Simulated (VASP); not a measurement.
All values below come from PBEsol GGA, VASP's PBE PAW potentials (set 64) (plane waves; VASP).

VASP ran on this input.

**KPOINTS**
```
Automatic mesh
0
Gamma
5 7 7
0 0 0
```

POSCAR:
```
HgTe
1
    6.5670554365     0.0000000000     0.0000000000
    0.0000000000     4.6563917421     0.0000000000
    0.0000000000     0.0000000000     4.5734065427
Hg Te
2 2
Direct
  0.0000000000   0.0000000000   0.0000000000
  0.5000000000   0.5000000000   0.5000000000
  0.2500000000   0.0000000000   0.5000000000
  0.7500000000   0.5000000000   1.0000000000
```

INCAR:
```
SYSTEM = HgTe
PREC = Accurate
ENCUT = 500
EDIFF = 1E-6
NELM = 100
ALGO = Normal
LREAL = .FALSE.
LASPH = .TRUE.
ISMEAR = 1
SIGMA = 0.1
GGA = PS
LMAXMIX = 6
LWAVE = .FALSE.
LCHARG = .FALSE.
IBRION = 2
ISIF = 3
NSW = 30
EDIFFG = -0.01
LATTICE_CONSTRAINTS = .FALSE. .FALSE. .TRUE.
```

POTCAR, in this order: Hg Te (PBE.64 set). Program: vasp_std.

The resulting files:

### OSZICAR
```
       N       E                     dE             d eps       ncg     rms          rms(c)
DAV:   1     0.232944614640E+03    0.23294E+03   -0.15572E+04  2112   0.137E+03
DAV:   2     0.309418483933E+01   -0.22985E+03   -0.22390E+03  2370   0.313E+02
DAV:   3    -0.903861549737E+01   -0.12133E+02   -0.12035E+02  2454   0.719E+01
DAV:   4    -0.920253416413E+01   -0.16392E+00   -0.16385E+00  2722   0.774E+00
DAV:   5    -0.920411715517E+01   -0.15830E-02   -0.15829E-02  2534   0.785E-01    0.104E+01
DAV:   6    -0.876103503093E+01    0.44308E+00   -0.12320E+00  2262   0.129E+01    0.808E+00
DAV:   7    -0.875068220094E+01    0.10353E-01   -0.39154E-01  2256   0.371E+00    0.291E+00
DAV:   8    -0.874451327593E+01    0.61689E-02   -0.47921E-02  2244   0.233E+00    0.862E-01
DAV:   9    -0.874443167257E+01    0.81603E-04   -0.44079E-03  2382   0.712E-01    0.273E-01
DAV:  10    -0.874433679352E+01    0.94879E-04   -0.50278E-04  2398   0.224E-01    0.525E-02
DAV:  11    -0.874434914880E+01   -0.12355E-04   -0.23899E-04  2240   0.132E-01    0.521E-02
DAV:  12    -0.874434422366E+01    0.49251E-05   -0.20643E-05  2304   0.439E-02    0.403E-02
DAV:  13    -0.874434174185E+01    0.24818E-05   -0.20393E-05  2298   0.335E-02    0.232E-02
DAV:  14    -0.874434212454E+01   -0.38269E-06   -0.24704E-06  1842   0.114E-02
   1 F= -.87443421E+01 E0= -.87442880E+01  d E =-.874434E+01
       N       E                     dE             d eps       ncg     rms          rms(c)
DAV:   1    -0.874812157140E+01   -0.37798E-02   -0.40368E-01  2118   0.424E+00    0.439E-01
DAV:   2    -0.874602633544E+01    0.20952E-02   -0.95070E-03  2400   0.964E-01    0.140E-01
DAV:   3    -0.874565250636E+01    0.37383E-03   -0.88648E-04  2250   0.231E-01    0.120E-01
DAV:   4    -0.874555502077E+01    0.97486E-04   -0.18203E-04  2310   0.958E-02    0.172E-02
DAV:   5    -0.874554810955E+01    0.69112E-05   -0.34920E-05  2382   0.582E-02    0.203E-02
DAV:   6    -0.874554806047E+01    0.49075E-07   -0.22848E-06  1720   0.113E-02
   2 F= -.87455481E+01 E0= -.87454936E+01  d E =-.120594E-02
       N       E                     dE             d eps       ncg     rms          rms(c)
DAV:   1    -0.874635551146E+01   -0.80740E-03   -0.10711E-01  2112   0.218E+00    0.223E-01
DAV:   2    -0.874580297267E+01    0.55254E-03   -0.25068E-03  2406   0.492E-01    0.717E-02
DAV:   3    -0.874570317156E+01    0.99801E-04   -0.23488E-04  2232   0.118E-01    0.618E-02
DAV:   4    -0.874567617450E+01    0.26997E-04   -0.48826E-05  2310   0.496E-02    0.885E-03
DAV:   5    -0.874567413994E+01    0.20346E-05   -0.92823E-06  2340   0.300E-02    0.105E-02
DAV:   6    -0.874567409238E+01    0.47557E-07   -0.59321E-07  1116   0.586E-03
   3 F= -.87456741E+01 E0= -.87456195E+01  d E =-.133197E-02
       N       E                     dE             d eps       ncg     rms          rms(c)
DAV:   1    -0.874717285644E+01   -0.14987E-02   -0.14868E-01  2130   0.254E+00    0.228E-01
DAV:   2    -0.874628585088E+01    0.88701E-03   -0.27650E-03  2442   0.559E-01    0.821E-02
DAV:   3    -0.874613984884E+01    0.14600E-03   -0.35790E-04  2232   0.140E-01    0.720E-02
DAV:   4    -0.874610849099E+01    0.31358E-04   -0.61032E-05  2406   0.571E-02    0.133E-02
DAV:   5    -0.874610543543E+01    0.30556E-05   -0.18025E-05  2346   0.416E-02    0.121E-02
DAV:   6    -0.874610566179E+01   -0.22636E-06   -0.14684E-06  1172   0.113E-02
   4 F= -.87461057E+01 E0= -.87460537E+01  d E =-.431569E-03
       N       E                     dE             d eps       ncg     rms          rms(c)
DAV:   1    -0.875092881320E+01   -0.48234E-02   -0.62378E-01  2130   0.520E+00    0.462E-01
DAV:   2    -0.874719239455E+01    0.37364E-02   -0.11598E-02  2442   0.114E+00    0.169E-01
DAV:   3    -0.874657335301E+01    0.61904E-03   -0.15152E-03  2226   0.287E-01    0.148E-01
DAV:   4    -0.874643621419E+01    0.13714E-03   -0.25943E-04  2412   0.118E-01    0.274E-02
DAV:   5    -0.874642171562E+01    0.14499E-04   -0.76664E-05  2376   0.858E-02    0.250E-02
DAV:   6    -0.874642250792E+01   -0.79231E-06   -0.66480E-06  2220   0.231E-02
   5 F= -.87464225E+01 E0= -.87463769E+01  d E =-.748416E-03
```

**OUTCAR**
```
------------------------ aborting loop because EDIFF is reached ----------------------------------------
  FORCE on cell =-STRESS in cart. coord.  units (eV):
  Direction    XX          YY          ZZ          XY          YZ          ZX
  --------------------------------------------------------------------------------------
  Total       -0.4587921     -0.6585354     -0.0232603      0.0000000      0.0000000      0.0000000
  in kB       -5.2602249     -7.5503577     -0.2666878      0.0000000      0.0000000      0.0000000
  external PRESSURE =      -4.3590901 kB  Pullay stress =       0.0000000 kB
  volume of cell :      139.74
      direct lattice vectors                 reciprocal lattice vectors
     6.567055436  0.000000000  0.000000000     0.152275249  0.000000000  0.000000000
     0.000000000  4.656391742  0.000000000     0.000000000  0.214758563  0.000000000
     0.000000000  0.000000000  4.569850239     0.000000000  0.000000000  0.218825552
 POSITION                                       TOTAL-FORCE (eV/Angst)
 -----------------------------------------------------------------------------------
      6.55308      0.00000      0.00000         0.005644      0.000000      0.000000
      3.26955      2.32820      2.28493         0.005644      0.000000      0.000000
      1.65574      0.00000      2.28493        -0.005644     -0.000000      0.000000
      4.93927      2.32820      0.00000        -0.005644     -0.000000      0.000000
 -----------------------------------------------------------------------------------
    total drift:                                0.000657     -0.000000     -0.000001
  FREE ENERGIE OF THE ION-ELECTRON SYSTEM (eV)
  ---------------------------------------------------
  free  energy   TOTEN  =        -8.7464225079 eV

  energy  without entropy=       -8.7462857296  energy(sigma->0) =       -8.74637692

 reached required accuracy - stopping structural energy minimisation
```
(Selected blocks of OUTCAR.)

**CONTCAR**
```
HgTe
   1.00000000000000
     6.5670554364999996    0.0000000000000000    0.0000000000000000
     0.0000000000000000    4.6563917421000003    0.0000000000000000
     0.0000000000000000    0.0000000000000000    4.5698502391241886
  Hg              Te
     2     2
Direct
     0.9978714513819819    0.0000000000000000    0.0000000000000000
     0.4978714513819819    0.5000000000000000    0.5000000000000000
     0.2521285486180181    0.0000000000000000    0.5000000000000000
     0.7521285486180181    0.5000000000000000    0.0000000000000000
```

**OUTCAR**
```
 val. band max:        2.5811682204   @ k =   0.0000   0.0000   0.0000

 cond. band min:       2.6455336721   @ k =   0.0000   0.0000   0.0000


 Fermi energy:         2.6283827963

 k-point     1 :       0.0000    0.0000    0.0000
  band No.  band energies     occupation
      1      -9.1846      2.00000
      2      -8.4638      2.00000
      3      -4.5594      2.00000
      4      -4.5526      2.00000
      5      -4.5414      2.00000
      6      -4.3746      2.00000
      7      -4.2346      2.00000
      8      -4.2344      2.00000
      9      -4.0591      2.00000
     10      -4.0543      2.00000
     11      -3.9977      2.00000
     12      -3.6530      2.00000
     13      -2.7067      2.00000
     14       0.3876      2.00000
     15       0.5441      2.00000
     16       1.7077      2.00000
     17       2.5635      1.88114
     18       2.5812      1.70884
     19       2.6455      0.71440
     20       4.4497     -0.00000
     21       5.1183      0.00000
     22       6.7602      0.00000

 k-point     2 :       0.2000    0.0000    0.0000
  band No.  band energies     occupation
      1      -9.1223      2.00000
      2      -8.5396      2.00000
      3      -4.5455      2.00000
      4      -4.5334      2.00000
      5      -4.5167      2.00000
      6      -4.3845      2.00000
      7      -4.2716      2.00000
      8      -4.2695      2.00000
      9      -4.0686      2.00000
     10      -4.0489      2.00000
     11      -4.0031      2.00000
     12      -3.8760      2.00000
     13      -2.2267      2.00000
     14       0.5501      2.00000
     15       0.7025      2.00000
     16       0.8760      2.00000
     17       2.2669      2.00000
     18       2.3645      2.00122
     19       3.3917     -0.00000
     20       4.4724     -0.00000
     21       5.2467      0.00000
     22       6.3331      0.00000

 k-point     3 :       0.4000    0.0000    0.0000
  band No.  band energies     occupation
      1      -8.9529      2.00000
...
```

Unless said otherwise, spin-orbit coupling is left out, though it shifts the bands of the heavy elements here.

The compound is HgTe in the zinc blende structure. This is a bulk cell without vacuum, strained like a (110) film: the first two lattice vectors are held and the third relaxes. The in-plane strain is nominally +1 % and +1 %, but it is counted from a cell that wasn't exactly cubic, since the two held lengths aren't in the ratio √2 that equal strains of zinc blende would keep. The band edges are those of the k-mesh, and the small gap between them is narrower than the smearing, so it doesn't show that the film is an insulator. Symmetry was kept, so distortions that lower it aren't found.
